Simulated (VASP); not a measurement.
Data:

```
CELL_PARAMETERS angstrom
      6.21779     0.00000     0.00000
      0.00000     4.39664     0.00000
      0.00000     0.00000    28.47957
ATOMIC_POSITIONS crystal
  Ga 0.00000 0.00000 0.69297
  Ga 0.50000 0.50000 0.61578
  Ga 0.00000 0.00000 0.53860
  Ga 0.50000 0.50000 0.46141
  Ga 0.00000 0.00000 0.38422
  Ga 0.50000 0.50000 0.30703
  Sb 0.25000 0.00000 0.61578
  Sb 0.75000 0.50000 0.69297
  Sb 0.25000 0.00000 0.46141
  Sb 0.75000 0.50000 0.53860
  Sb 0.25000 0.00000 0.30703
  Sb 0.75000 0.50000 0.38422
```

Calculation: PBE GGA, VASP's PBE PAW potentials (set 64) (plane waves; VASP). Numerical set-up: PREC = Normal, EDIFF = 1E-5, 400 eV cut-off, 4×5×1 Γ-centred mesh, Gaussian smearing of 0.050 eV, potentials Ga_d Sb.

The ions are relaxed. Give the cell that the relaxation ends in.

```
CELL_PARAMETERS angstrom
      6.21779     0.00000     0.00000
      0.00000     4.39664     0.00000
      0.00000     0.00000    28.47957
ATOMIC_POSITIONS crystal
  Ga 0.94349 0.00000 0.67540
  Ga 0.52179 0.50000 0.61980
  Ga 0.01581 0.00000 0.53714
  Ga 0.51581 0.50000 0.46286
  Ga 0.02179 0.00000 0.38020
  Ga 0.44349 0.50000 0.32460
  Sb 0.26982 0.00000 0.61470
  Sb 0.73455 0.50000 0.70300
  Sb 0.26455 0.00000 0.45964
  Sb 0.76455 0.50000 0.54036
  Sb 0.23455 0.00000 0.29700
  Sb 0.76982 0.50000 0.38530
```

How much energy does the relaxation gain?

The energy (σ→0) changes by -99.7 meV/atom, in 25 ionic steps.

The cell is a thin slab with vacuum, built from GaSb (zinc blende): (110) face.
